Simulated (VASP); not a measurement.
Input:

```xyz
1
Lattice="0.0000 1.9557 1.9557 1.9557 0.0000 1.9557 1.9557 1.9557 0.0000" Properties=species:S:1:pos:R:3 pbc="T T T"
Pd     0.0000     0.0000     0.0000
```

Computed with r2SCAN meta-GGA, VASP's PBE PAW potentials (set 64) (plane waves; VASP). Numerical set-up: 480 eV cut-off, 20×20×20 Γ-centred mesh, first-order Methfessel-Paxton smearing of 0.10 eV, potentials Pd.

Each row applies one change to this cell, which was relaxed at other settings and keeps the small stress of the first row; at a fixed cut-off the stress holds a Pulay part, so it need not integrate to ΔE exactly. Stress is in GPa, positive when the cell is compressed.

```csv
change,ΔE (meV/atom),σxx,σyy,σzz,"largest shear component, with its sign (GPa)",largest force (eV/Å)
none,0.0,0.11,0.11,0.11,0.00,0.000
uniaxial strain of +0.5 % along z,0.2,-0.73,-0.73,-0.94,0.00,0.000
uniaxial strain of -0.5 % along z,0.3,0.99,0.99,1.20,0.00,0.000
uniaxial strain of +1.0 % along z,0.9,-1.54,-1.54,-1.97,0.00,0.000
uniaxial strain of -1.0 % along z,1.1,1.90,1.90,2.31,0.00,0.000
uniaxial strain of +1.5 % along z,2.1,-2.32,-2.32,-2.96,0.00,0.000
uniaxial strain of -1.5 % along z,___,___,___,___,___,___
uniaxial strain of +2.0 % along z,3.7,-3.07,-3.07,-3.93,0.00,0.000
uniaxial strain of -2.0 % along z,4.3,3.83,3.83,4.66,0.00,0.000
uniaxial strain of +2.5 % along z,___,___,___,___,___,___
uniaxial strain of -2.5 % along z,6.8,4.86,4.86,5.88,0.00,0.000
uniaxial strain of +3.0 % along z,8.3,-4.47,-4.47,-5.75,0.00,0.000
uniaxial strain of -3.0 % along z,9.9,5.93,5.93,7.14,0.00,0.000
```

**Question.** Fill in the missing entries.

**Answer.** 
- uniaxial strain of -1.5 % along z, ΔE (meV/atom): 2.5
- uniaxial strain of -1.5 % along z, σxx: 2.85
- uniaxial strain of -1.5 % along z, σyy: 2.85
- uniaxial strain of -1.5 % along z, σzz: 3.47
- uniaxial strain of -1.5 % along z, largest shear component, with its sign (GPa): 0.00
- uniaxial strain of -1.5 % along z, largest force (eV/Å): 0.000
- uniaxial strain of +2.5 % along z, ΔE (meV/atom): 5.8
- uniaxial strain of +2.5 % along z, σxx: -3.78
- uniaxial strain of +2.5 % along z, σyy: -3.78
- uniaxial strain of +2.5 % along z, σzz: -4.85
- uniaxial strain of +2.5 % along z, largest shear component, with its sign (GPa): 0.00
- uniaxial strain of +2.5 % along z, largest force (eV/Å): 0.000

Failed runs are left out, and for metals the shear rows, which the mesh's noise covers.

The compound is Pd in the fcc structure.
